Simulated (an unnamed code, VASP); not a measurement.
# Cross-check of AlN between VASP and the unnamed code

Wanted: the spread between two codes on one cell, functional and k mesh. Of the first pair: The cell is taken from a series of runs on this material, whose earlier steps may have relaxed, scaled, displaced or heated it; both programs get it as it stands.

Method: plane waves, with VASP 6.6.1 beside it; PBEsol, in the unnamed code.

## Step 1: Set-up

Symmetry: P6_3mc, No. 186, hexagonal system. The conventional cell has a = 3.112 Å, b = 3.112 Å, c = 4.982 Å, α = 90.00°, β = 90.00°, γ = 120.00°. Al has 4 N at 1.89 Å nearest. Nearest to N lie 4 Al at 1.89 Å. Farther neighbours and most contacts between anions are not listed.

Coordinates:

```cif
data_structure
_symmetry_space_group_name_H-M 'P6_3mc'
_symmetry_Int_Tables_number 186
_cell_length_a 3.1120
_cell_length_b 3.1120
_cell_length_c 4.9820
_cell_angle_alpha 90.000
_cell_angle_beta 90.000
_cell_angle_gamma 120.000
_cell_volume 41.78
loop_
_atom_site_label
_atom_site_type_symbol
_atom_site_symmetry_multiplicity
_atom_site_Wyckoff_symbol
_atom_site_fract_x
_atom_site_fract_y
_atom_site_fract_z
_atom_site_occupancy
Al1 Al 2 b 0.33333 0.66667 0.00000 1
N1 N 2 b 0.66667 0.33333 0.11994 1
```

## Step 2: VASP: relaxation of cell and atoms, PBEsol

The relaxed volume is the usual yardstick between codes: in a stiff, nearly cubic crystal its relative difference is about their pressure difference at one cell divided by the bulk modulus.

Lines of VASP's logs that name or quote its potential files are left out.

Contents of INCAR:

```
SYSTEM = AlN
PREC = Accurate
ENCUT = 600
EDIFF = 1E-07
NELM = 120
ISMEAR = -1
SIGMA = 0.02
LREAL = .FALSE.
ALGO = Normal
GGA = PS
NBANDS = 14
LORBIT = 11
LWAVE = .FALSE.
LCHARG = .FALSE.
ISIF = 3
IBRION = 2
NSW = 80
EDIFFG = -0.005
LASPH = .TRUE.
GGA_COMPAT = .FALSE.
NELMIN = 4
EFERMI = MIDGAP
KPAR = 2
```

Contents of POSCAR:

```
AlN
1.0
    3.1120000000      0.0000000000      0.0000000000
   -1.5560000000      2.6950710600      0.0000000000
    0.0000000000      0.0000000000      4.9820000000
Al N
2 2
Direct
    0.3333333433      0.6666666767      0.0000000000
    0.6666666767      0.3333333433      0.5000000000
    0.6666666767      0.3333333433      0.1199379900
    0.3333333433      0.6666666767      0.6199379900
```

Contents of KPOINTS:

```
Automatic mesh
0
Gamma
10 10 6
0 0 0
```

PAW data sets: Al and N (PBE family, release 64).

Launch:

```console
> mpirun -np 2 vasp_std
```

Numbers of over 12 decimals in the logs are rounded to 6 here.

Log:

```text
[banner, memory and clock lines left out]
running    2 mpi-ranks, on    1 nodes
 distrk:  each k-point on    1 cores,    2 groups
 distr:  one band on    1 cores,    1 groups

 POSCAR found type information on POSCAR AlN
 POSCAR found :  2 types and       4 ions
|                                                                             |
|               ----> ADVICE to this user running VASP <----                  |
|                                                                             |
|     You enforced a specific xc type in the INCAR file but a different       |
|     [... a line on the potential file left out ...]
|     I HOPE YOU KNOW WHAT YOU ARE DOING!                                     |
|                                                                             |

 LDA part: xc-table for (Slater+PW92), standard interpolation
 POSCAR, INCAR and KPOINTS ok, starting setup
 FFT: planning ... GRIDC
 FFT: planning ... GRID_SOFT
 FFT: planning ... GRID
 WAVECAR not read
 entering main loop
       N       E                     dE             d eps       ncg     rms          rms(c)
DAV:   1     0.516010373892E+02    0.51601E+02   -0.81179E+03  1568   0.115E+03
DAV:   2    -0.312287372198E+02   -0.82830E+02   -0.74829E+02  2128   0.225E+02
DAV:   3    -0.357343938486E+02   -0.45057E+01   -0.44840E+01  2138   0.561E+01
DAV:   4    -0.357679723220E+02   -0.33578E-01   -0.33574E-01  1766   0.531E+00
DAV:   5    -0.357683833041E+02   -0.41098E-03   -0.41095E-03  2132   0.589E-01    0.117E+01
DAV:   6    -0.313574891243E+02    0.44109E+01   -0.11948E+01  2012   0.268E+01    0.420E+00
DAV:   7    -0.313517392382E+02    0.57499E-02   -0.75744E-01  1760   0.620E+00    0.286E+00
DAV:   8    -0.313204086192E+02    0.31331E-01   -0.88616E-02  1916   0.285E+00    0.538E-01
DAV:   9    -0.313142138068E+02    0.61948E-02   -0.20108E-02  2132   0.108E+00    0.249E-01
DAV:  10    -0.313146072666E+02   -0.39346E-03   -0.18299E-03  1784   0.309E-01    0.163E-01
DAV:  11    -0.313145060227E+02    0.10124E-03   -0.20552E-04  2066   0.114E-01    0.344E-02
DAV:  12    -0.313145050701E+02    0.95257E-06   -0.77857E-06  1910   0.254E-02    0.601E-03
DAV:  13    -0.313145047161E+02    0.35402E-06   -0.40206E-06  2150   0.160E-02    0.435E-03
DAV:  14    -0.313145047372E+02   -0.21065E-07   -0.27166E-07  1706   0.436E-03
   1 F= -.31314505E+02 E0= -.31314505E+02  d E =-.313145E+02
[...]
2 F= -.31314770E+02 E0= -.31314770E+02  d E =-.265632E-03
[...]
3 F= -.31315508E+02 E0= -.31315508E+02  d E =-.100295E-02
[...]
4 F= -.31315619E+02 E0= -.31315619E+02  d E =-.111038E-03
 trial-energy change:   -0.000111  1 .order   -0.000111   -0.000148   -0.000073
 step:   1.7319(harm=  1.8000)  dis= 0.00161  next Energy=   -31.315652 (dE=-0.145E-03)
 bond charge predicted
       N       E                     dE             d eps       ncg     rms          rms(c)
DAV:   1    -0.313156910713E+02   -0.72347E-04   -0.65379E-03  1568   0.672E-01    0.338E-02
DAV:   2    -0.313156680075E+02    0.23064E-04   -0.55978E-05  2120   0.654E-02    0.191E-02
DAV:   3    -0.313156544626E+02    0.13545E-04   -0.18099E-05  1964   0.326E-02    0.139E-03
DAV:   4    -0.313156545287E+02   -0.66068E-07   -0.95799E-07  1910   0.848E-03
   5 F= -.31315655E+02 E0= -.31315655E+02  d E =-.146843E-03
 curvature:  -0.93 expect dE=-0.872E-06 dE for cont linesearch -0.190E-06
 trial: gam=-0.02841 g(F)=  0.159E-06 g(S)=  0.774E-06 ort = 0.588E-05 (trialstep = 0.107E+01)
 search vector abs. value=  0.736E-06
 reached required accuracy - stopping structural energy minimisation
```

Parts of OUTCAR (step 2):

```text
ion  position               nearest neighbor table
   1  0.333  0.667  0.000-   4 1.89   3 1.89   3 1.89   3 1.89   2 3.07   2 3.07   2 3.07   2 3.07
                             2 3.07   2 3.07
   2  0.667  0.333  0.500-   3 1.89   4 1.89   4 1.89   4 1.89   1 3.07   1 3.07   1 3.07   1 3.07
                             1 3.07   1 3.07
   3  0.667  0.333  0.120-   2 1.89   1 1.89   1 1.89   1 1.89
   4  0.333  0.667  0.620-   1 1.89   2 1.89   2 1.89   2 1.89

  LATTYP: Found a hexagonal cell.
 ALAT       =     3.1120000000
 C/A-ratio  =     1.6008997429

 Subroutine GETGRP returns: Found 12 space group operations
 (whereof  6 operations were pure point group operations)

The static configuration has the point symmetry C_3v.
 The point group associated with its full space group is C_6v.

 Found     56 irreducible k-points:

   k-points           NKPTS =     56   k-points in BZ     NKDIM =     56   number of bands    NBANDS=     14

   dimension x,y,z NGX =    28 NGY =   28 NGZ =   40
   dimension x,y,z NGXF=    56 NGYF=   56 NGZF=   80

   ENCUT  =  600.0 eV  44.10 Ry    6.64 a.u.   6.22  6.22  9.95*2*pi/ulx,y,z

   NELECT =      16.0000    total number of electrons

 k-points in reciprocal lattice and weights: Automatic mesh
   0.00000000  0.00000000  0.00000000       0.002
   0.10000000  0.00000000  0.00000000       0.010
   0.20000000  0.00000000  0.00000000       0.010
   0.30000000  0.00000000  0.00000000       0.010
   0.40000000 -0.00000000  0.00000000       0.010
   0.50000000  0.00000000  0.00000000       0.005
   0.10000000  0.10000000  0.00000000       0.010
   0.20000000  0.10000000  0.00000000       0.020
   0.30000000  0.10000000  0.00000000       0.020
[...]
0.40000000  0.20000000  0.50000000       0.010
   0.30000000  0.30000000  0.50000000       0.010

 average (electrostatic) potential at core
       1 -71.3824       2 -71.3824       3 -60.0108       4 -60.0108

 E-fermi :   8.1152

 k-point     1 :       0.0000    0.0000    0.0000
  band No.  band energies     occupation
    ...
      4       5.1784      2.00000
      5       5.1784      2.00000
      6       5.8327      2.00000
      7       5.8327      2.00000
      8       6.0565      2.00000
      9      10.1740      0.00000
     10      12.6093      0.00000
     11      16.5535      0.00000
     12      17.0801      0.00000
     13      17.0801      0.00000
    ...

 k-point     2 :       0.1000    0.0000    0.0000
  band No.  band energies     occupation
    ...
      4       4.5912      2.00000
      5       5.0130      2.00000
      6       5.2598      2.00000
      7       5.8124      2.00000
      8       5.9995      2.00000
      9      10.7525      0.00000
     10      13.1199      0.00000
     11      16.0185      0.00000
     12      16.2684      0.00000
     13      17.4478      0.00000
    ...

 k-point     3 :       0.2000    0.0000    0.0000
  band No.  band energies     occupation
    ...
      4       3.2710      2.00000
      5       4.1466      2.00000
      6       4.6546      2.00000
      7       5.7095      2.00000
      8       5.7928      2.00000
      9      11.7799      0.00000
     10      13.7598      0.00000
     11      14.6131      0.00000
     12      15.6827      0.00000
     13      17.9070      0.00000
    ...

  Total       -0.0036893     -0.0036893     -0.0060775      0.0000000      0.0000000      0.0000000
  in kB       -0.1413495     -0.1413495     -0.2328499      0.0000000      0.0000000      0.0000000
  external PRESSURE =      -0.1718497 kB  Pullay stress =       0.0000000 kB

  energy-cutoff  :      600.00
  volume of cell :       41.82
      direct lattice vectors                 reciprocal lattice vectors
     3.113061761  0.000000000  0.000000000     0.321227164  0.185460589 -0.000000000
    -1.556530881  2.695990572  0.000000000     0.000000000  0.370921178  0.000000000
     0.000000000 -0.000000000  4.982570999     0.000000000 -0.000000000  0.200699599

 POSITION                                       TOTAL-FORCE (eV/Angst)
 -----------------------------------------------------------------------------------
      0.00000      1.79733      0.00476         0.000000     -0.000000      0.000908
      1.55653      0.89866      2.49605         0.000000     -0.000000      0.000908
      1.55653      0.89866      0.59284        -0.000000      0.000000     -0.000908
      0.00000      1.79733      3.08413        -0.000000     -0.000000     -0.000908
 -----------------------------------------------------------------------------------
    total drift:                               -0.000010     -0.000018     -0.000460

  FREE ENERGIE OF THE ION-ELECTRON SYSTEM (eV)
  ---------------------------------------------------
  free  energy   TOTEN  =       -31.3156545287 eV

  energy  without entropy=      -31.3156545287  energy(sigma->0) =      -31.31565453

 reached required accuracy - stopping structural energy minimisation

 total charge
# of ion       s       p       d       tot
------------------------------------------
    1        0.369   0.442   0.000   0.811
    2        0.369   0.442   0.000   0.811
    3        1.214   2.618   0.000   3.833
    4        1.214   2.618   0.000   3.833
--------------------------------------------------
tot          3.166   6.120   0.000   9.286

[... 3 further parts left out ...]
```

The run keeps the 12 symmetry operations of its start, so it cannot find a distortion of lower symmetry.

## Step 3: unnamed code: relaxation of cell and atoms, PBEsol

The unnamed code runs on its PAW soft_1 files.

The same cell, functional, mesh and smearing now go to the unnamed code.

Contents of input.yaml:

```yaml
crystal:
  lattice:
    - [3.112, 0.0, 0.0]
    - [-1.556, 2.69507106, 0.0]
    - [0.0, 0.0, 4.982]
  atoms:
    - { symbol: Al, position: [0.33333333, 0.66666667, 0.0] }
    - { symbol: Al, position: [0.66666667, 0.33333333, 0.5] }
    - { symbol: "N", position: [0.66666667, 0.33333333, 0.11993799] }
    - { symbol: "N", position: [0.33333333, 0.66666667, 0.61993799] }
kpoints:
  mp_grid: { grid: [10, 10, 6] }
scf:
  occupations: { method: fermi_dirac, width: 0.02 }
hamiltonian:
  xc: pbesol
  pseudopotentials: { kind: paw, paw: { folder: soft_1 }, xc_functional: pbe }
basis:
  ecutwfc: 600
output:
  forces: true
  stress: true
relax:
  f_tol: 0.005
  max_steps: 70
  cell: { stress_tol: 0.02, p_target: 0 }
```

Launch:

```console
> dft run input.yaml --threads 4 --pin off --max-ram 10240MiB --backend cpu --events-out ev --progress --plain --runs-dir out
```

Log:

```text
Engine: dft, aarch64-unknown-linux-gnu
Pseudopotentials: kind: paw
Pseudopotential: Al, paw, valence charge 3, recommended cutoff 420 eV (normal), soft_1/Al.paw
Pseudopotential: N, paw, valence charge 5, recommended cutoff 420 eV (normal), soft_1/N.paw
Functional definition: PBEsol
  exchange = pbesol_x
  correlation = pbesol_c
Crystal: 4 atoms, lattice volume = 41.784 Å³
Basis set: ecut = 600 eV, 1387 PW (Γ), exchange–correlation on 50×50×80 points (8 copies of the dense FFT grid, shifted against one another)
Bands: 12, of which v1, the nominal top of the filled ones, is band 8 counted from 1 (7 counted from 0)
Symmetry: 12 space group operations
Space group: P63mc (ITA 186), of the structure as read, at distance tolerance 3.5e-5 Å
k-points: 56 of 600 (time reversal used)
Non-local potential: Al, projectors of the file, l = 0: 2, l = 1: 2, l = 2: 1
Non-local potential: N, projectors of the file, l = 0: 2, l = 1: 2, l = 2: 1
PAW form: soft (Blöchl's): semilocal exchange-correlation on the pseudo side does not see the compensation charge
PAW frozen core: Al, regenerated for the run's functional, and the local potential with it (the file was generated under x = pbe(κ = 0.804, μ = 0.219515), c = pbe(β = 0.066725))
PAW frozen core: N, regenerated for the run's functional, and the local potential with it (the file was generated under x = pbe(κ = 0.804, μ = 0.219515), c = pbe(β = 0.066725))
PAW one-centre angular grid: Al, 110 points (default); XC on 64 Gauss nodes
PAW one-centre angular grid: N, 110 points (default); XC on 64 Gauss nodes
Initial density: superposition of atomic densities (chi_scale 0.1, normalization cell, long waves kept (reshape's long-wave potential 0.00 eV rms))
Initial wavefunctions: pseudopotential atomic-orbital guess
Functional: x = pbesol(κ = 0.804, μ = 0.123457), c = pbesol(β = 0.046)
SCF iter   1: F=—  HF=-1814.648306 eV  |F-HF|=—  |Δ(HF+E_count)|=         —  Δρ=1.31e-1  dr2=8.76e0  ethr=3.10e-3  ⟨swp⟩=5.9  Hψ=4297  notcnv=0
preconditioner: auto → none  [insulator: Δε(μ)=5.418 eV  Ē_g=14.147 eV  σ=0.020 eV  W_gap=1.00  n_scr=2 (ndim 8)  ℏωp=23.0 eV  f_vac=0.000  D(μ)=0.00/eV (n_scr^D=0)  ε∞_Penn≈3.6]
SCF iter   2: F=—  HF=-1812.045971 eV  |F-HF|=—  |Δ(HF+E_count)|=    2.60e0  Δρ=3.49e-2  dr2=3.64e-1  ethr=3.10e-3  ⟨swp⟩=2.9  Hψ=1979  notcnv=0
SCF iter   3: F=—  HF=-1811.940391 eV  |F-HF|=—  |Δ(HF+E_count)|=   1.06e-1  Δρ=1.30e-2  dr2=4.06e-2  ethr=2.28e-3  ⟨swp⟩=1.0  Hψ=752  notcnv=0
SCF iter   4: F=—  HF=-1811.929874 eV  |F-HF|=—  |Δ(HF+E_count)|=   1.05e-2  Δρ=4.54e-4  dr2=4.57e-5  ethr=2.54e-4  ⟨swp⟩=2.0  Hψ=895  notcnv=0
SCF iter   5: F=—  HF=-1811.929896 eV  |F-HF|=—  |Δ(HF+E_count)|=   2.22e-5  Δρ=5.58e-5  dr2=5.27e-7  ethr=2.85e-7  ⟨swp⟩=2.0  Hψ=1107  notcnv=0
SCF iter   6: F=-1811.929896 eV  HF=-1811.929896 eV  |F-HF|=9.95e-9  |Δ(HF+E_count)|=   9.36e-9  Δρ=5.82e-6  dr2=1.25e-8  ethr=6.25e-10  ⟨swp⟩=4.0  Hψ=2233  notcnv=0
SCF 1 converged in 6 iterations: F = -1811.929896 eV  dr2 = 1.25e-8
  greatest PAW one-centre occupation: 0.787 electrons in one spin orbital (limit 2), on the N atom at site 3 (counted from 0), in its partial waves of l = 0
relax step   1: F+E_penalty+E_count = -1811.92989587 eV  Δ(F+E_penalty+E_count) = +0.000e0 eV  max|allowed force component| = 1.204e-1 eV/Å  Δτ_max = 0.0000 Å  P = +0.291 GPa  Ω = 41.784 Å³  (6 SCF iters, dr2 threshold 1.00e-7 eV, accepted)
[...]
relax step   2: F+E_penalty+E_count = -1811.93044048 eV  Δ(F+E_penalty+E_count) = -5.446e-4 eV  max|allowed force component| = 8.817e-2 eV/Å  Δτ_max = 0.0013 Å  P = +0.142 GPa  Ω = 41.812 Å³  energy of the carried Pulay correction = -1.880e-6 eV  (6 SCF iters, dr2 threshold 4.00e-7 eV, accepted)
[...]
relax step   3: F+E_penalty+E_count = -1811.93103749 eV  Δ(F+E_penalty+E_count) = -5.970e-4 eV  max|allowed force component| = 3.339e-3 eV/Å  Δτ_max = 0.0035 Å  P = +0.156 GPa  Ω = 41.805 Å³  energy of the carried Pulay correction = -1.359e-6 eV  (6 SCF iters, dr2 threshold 4.00e-7 eV, accepted)
[...]
relax step   4: F+E_penalty+E_count = -1811.93105464 eV  Δ(F+E_penalty+E_count) = -1.715e-5 eV  max|allowed force component| = 1.801e-4 eV/Å  Δτ_max = 0.0000 Å  P = +0.004 GPa  Ω = 41.835 Å³  energy of the carried Pulay correction = -3.441e-6 eV  (6 SCF iters, dr2 threshold 1.02e-7 eV, accepted)
[...]
relax step   5: F+E_penalty+E_count = -1811.93105769 eV  Δ(F+E_penalty+E_count) = -3.056e-6 eV  max|allowed force component| = 1.798e-4 eV/Å  Δτ_max = 0.0000 Å  P = +0.004 GPa  Ω = 41.835 Å³  stress off target by 7.20e-3 GPa  SCF on the basis re-selected at this cell (its energy is not comparable with the rows above)  (8 SCF iters)
basis re-selected at this cell: Δ(F+E_penalty+E_count) = -3.056e-6 eV, ΔP = -0.000 GPa vs the last step (what re-selecting the basis moved, of the pressure what is left beyond the Pulay correction that the steps carried, after the strain that the cell walked since its last selection, with what the two solves' SCF thresholds leave and, on support functions, any second-order correction that the steps lacked; it is no m [...]
SCF converged after 8 iterations
Free energy (F): -1811.931058 eV
Harris-Foulkes:  -1811.931058 eV  (|F-HF|=4.55e-13)
Internal energy: -1811.931058 eV  (E = F + TS)
E sigma→0 (E₀):  -1811.931058 eV
Fermi energy:    9.087499 eV
--- Per-component energies (eV) ---
  E_band       = 28.472086
  E_kinetic    = 311.903056
  E_local      = -418.954227  (includes V_loc(G=0)·N_el)
  E_nonlocal   = 89.760029
  E_hartree    = 153.502562
  E_xc         = -195.966547
  E_vxc        = -212.983623  (∫ρ·V_xc dr)
  E_paw        = -1160.754271  (= ΣΔE_a)
  E_vpaw       = -48.258297  (= ΣTr[D̂ρ^β])
  E_aug_tail   = 0.000024  (compensation charges beyond the density's cutoff)
  E_ewald      = -591.516160
  E_core_change = 0.094476  (= ΣΔE_core)
  E_smearing   = -0.000000  (= −TS)
  E_closure    = 0.000000  (closes the sum)
  Σ components = -1811.931058   (vs F -1811.931058, Δ=0.00e0)
--- Forces (eV/Å), atoms counted from 1 ---
  atom   1  Al    -0.00000000     0.00000000    -0.00018013
  atom   2  Al     0.00000000    -0.00000000    -0.00018013
  atom   3  N      0.00000000     0.00000000     0.00017951
  atom   4  N     -0.00000000    -0.00000000     0.00017951
  max |Σ_I F_I| component: 1.24e-6 eV/Å
--- Stress (GPa, compression-positive) ---
        0.007199       0.000000      -0.000000
       -0.000000       0.007199      -0.000000
       -0.000000      -0.000000      -0.003137
  P = ⅓ Tr σ = 0.0038 GPa (0.038 kbar)
--- Relaxed structure (4 steps of the walk, 4 accepted, 1 SCFs on fresh bases) ---
  F+E_penalty+E_count = -1811.93105769 eV   max|allowed force component| = 1.798e-4 eV/Å   (the final SCF, on the basis selected at the relaxed cell)
  cell:  # Å, volume = 41.8355 Å³
    - [3.113478, 0.0, 0]
    - [-1.556739, 2.696351, 0]
    - [0, 0, 4.983363]
  atoms:
    - { symbol: Al, position: [0.333333, 0.666667, 0.000958189] }
    - { symbol: Al, position: [0.666667, 0.333333, 0.500958] }
    - { symbol: N, position: [0.666667, 0.333333, 0.118980] }
    - { symbol: N, position: [0.333333, 0.666667, 0.618980] }
```

The job ended after 4.3 s (4 threads of Arm Neoverse V2, shared host; peak memory 0.38 GiB).

Reading the cycles: dr2 is the Hartree energy of the density residual (eV), the measure of convergence; HF is the Harris–Foulkes estimate of the energy, which meets the free energy F at convergence.

## Step 4: Comparison

Known differences besides the potentials themselves: the unnamed code makes its cores anew for this functional, VASP keeps those of its PBE data sets; the unnamed code adds a Pulay correction to the stress that steers its cell, VASP none. Total energies have different zeros and are not compared.

Both answers:

```csv
quantity,unnamed code,VASP,difference
volume (Å³),41.84,41.82,+0.04 %
"edge a after relaxation, in the typed setting (Å)",3.114,3.113,+0.01 %
"edge c after relaxation, in the typed setting (Å)",4.983,4.983,+0.02 %
```

## Step 5: unnamed code: relaxation, PBEsol

This run makes the geometry at which the two programs are then compared.

The structure compared here is the end of the unnamed-code relaxation.

input.yaml, the sections that differ from step 3:

```yaml
crystal:
  lattice:
    - [3.12904539, 0.0, 0.0]
    - [-1.564522695, 2.7098327973, 0.0]
    - [0.0, 0.0, 4.88369574]
  atoms:
    - { symbol: Al, position: [0.3333333, 0.6666667, 0.0009582] }
    - { symbol: Al, position: [0.6666667, 0.3333333, 0.5009582] }
    - { symbol: "N", position: [0.6666667, 0.3333333, 0.1189798] }
    - { symbol: "N", position: [0.3333333, 0.6666667, 0.6189798] }
relax:
  f_tol: 0.005
  max_steps: 70
  cell: { stress_tol: 0.02, p_target: 0, fix: [c, alpha, beta, gamma] }
# kpoints, scf, hamiltonian, basis, output: as in step 3
```

Log:

```text
[...]
--- Relaxed structure (4 steps of the walk, 4 accepted, 1 SCFs on fresh bases) ---
[...]
cell:  # Å, volume = 41.3688 Å³
    - [3.127495, 1.417961503653555e-19, 0]
    - [-1.563748, 2.708490, 0]
    - [0, 0, 4.88369574]
  atoms:
    - { symbol: Al, position: [0.333333, 0.666667, 0.00356565] }
    - { symbol: Al, position: [0.666667, 0.333333, 0.503566] }
    - { symbol: N, position: [0.666667, 0.333333, 0.116372] }
    - { symbol: N, position: [0.333333, 0.666667, 0.616372] }
[key lines of the parts left out:]
SCF converged after 8 iterations
Free energy (F): -1811.915428 eV
Fermi energy:    9.344266 eV
P = ⅓ Tr σ = 1.9363 GPa (19.363 kbar)
```

Together with a second run for the bands (not shown), it took 11 s on 4 threads of Arm Neoverse V2, shared host.

(Part 1 of 2 ends here.)

[Lines on the potential files, build, host, timing and source positions are cut from VASP's logs without a mark.]

[Logs are printed without paths, hosts, clocks, repeated set-up lines and the standing remarks that a program may print on its own settings, such as how far it seeks lower states.]

[Hosts, paths, dates, database ids (printed as entryN), source tags and the programs' standing remarks are cut or masked in the printed files.]

[VASP runs that did not converge can be left out without a line of their own.]
